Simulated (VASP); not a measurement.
A run of VASP 6.6.1 is set up as follows.

Contents of POSCAR:

```
NiS2
1.0
    0.0000000000      2.8396653299      2.8396653299
    2.8396653299      0.0000000000      2.8396653299
    2.8396653299      2.8396653299      0.0000000000
Ni S
1 2
Direct
    0.0000000000      0.0000000000      0.0000000000
    0.2500000000      0.2500000000      0.2500000000
    0.7500000000      0.7500000000      0.7500000000
```

Contents of INCAR.step1:

```
SYSTEM = NiS2
PREC = Accurate ; ENCUT = 520
ISMEAR = 1 ; SIGMA = 0.05
LREAL = .False. ; LASPH = .True.
NELM = 100 ; NBANDS = 18
GGA = PE ; ALGO = Normal
EDIFF = 1E-4 ; LWAVE = .True.
LCHARG = .False.
```

INCAR.step2

```
SYSTEM = NiS2
PREC = Accurate ; ENCUT = 520
EDIFF = 1E-7 ; ISMEAR = 1
SIGMA = 0.05 ; LREAL = .False.
LASPH = .True. ; NELM = 100
ALGO = Normal ; ISIF = 2
LWAVE = .False. ; LCHARG = .False.
METAGGA = R2SCAN ; LMIXTAU = .True.
NBANDS = 18 ; ISTART = 1
```

File KPOINTS:

```
regular mesh
0
Gamma
  6 6 6
  0 0 0
```

Potentials or basis: VASP PAW PBE potentials, release 64 (Ni, S).

The run is started by

```bash
$ cat potpaw_PBE.64/Ni/POTCAR potpaw_PBE.64/S/POTCAR > POTCAR
$ cp INCAR.step1 INCAR
$ mpirun -np 1 vasp_std > vasp.out
$ cp INCAR.step2 INCAR
$ mpirun -np 1 vasp_std > vasp.out
```

Problem. Estimate the band gap on the k mesh.

Solution. None (metal or under the smearing width).

Problem. Estimate the pressure.

Solution. -0.2 GPa.

Caveat: the PAW data sets were made with another functional, which shifts forces and pressure a little; the run has no spin polarisation. With open d or f shells a metallic result of r2SCAN can be an artefact of self-interaction; +U or a hybrid may open a gap.

The r2SCAN single point behind this (3 atoms in its input) took 63 s on one MPI rank of Intel Xeon Platinum 8488C (Sapphire Rapids). The host was shared with other jobs, which can slow a run.
